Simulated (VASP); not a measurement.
OSZICAR of a VASP run on Mg32FO31:

**OSZICAR**
```
       N       E                     dE             d eps       ncg     rms          rms(c)
DAV:   1    -0.442552118713E+03   -0.44255E+03   -0.78548E+00   324   0.791E+00    0.164E+00
DAV:   2    -0.442611695664E+03   -0.59577E-01   -0.15294E-01   360   0.937E-01    0.105E+00
DAV:   3    -0.442593598022E+03    0.18098E-01   -0.14816E-02   360   0.288E-01    0.664E-01
DAV:   4    -0.442589225004E+03    0.43730E-02   -0.42135E-03   360   0.146E-01    0.428E-01
DAV:   5    -0.442587630681E+03    0.15943E-02   -0.48083E-04   344   0.813E-02    0.251E-01
DAV:   6    -0.442587067237E+03    0.56344E-03   -0.22178E-04   352   0.593E-02    0.141E-01
DAV:   7    -0.442586880223E+03    0.18701E-03   -0.63459E-05   344   0.322E-02    0.814E-02
DAV:   8    -0.442586814849E+03    0.65374E-04   -0.21364E-05   200   0.179E-02    0.486E-02
DAV:   9    -0.442586792591E+03    0.22258E-04   -0.11062E-05   192   0.125E-02    0.291E-02
DAV:  10    -0.442586785112E+03    0.74793E-05   -0.32723E-06   192   0.665E-03
   1 F= -.44258679E+03 E0= -.44258679E+03  d E =-.294379E-12
```

Task: Which electronic solver shows in the log?

Result: It is blocked Davidson (ALGO = Normal, or the opening steps of other solvers). The INCAR had ALGO = Normal.

Task: Can the final energy be trusted as converged?

Result: The run converged. It stopped with EDIFF = 1E-5, NELM = 50 (HSE06 screened hybrid, plane waves, VASP's PBE PAW potentials (set 64)).  The cell is charged, with a uniform compensating background. The supercell is sampled at Γ alone, which is coarse: total energies, pressure and levels can be off, energies of defects by several tenths of an eV.

The cell is a supercell with a defect, built from MgO (rock salt): F_O, charge -1. The cell's shape comes from a PBE relaxation. The run is not spin-polarised, so no state with unpaired spins was tried.
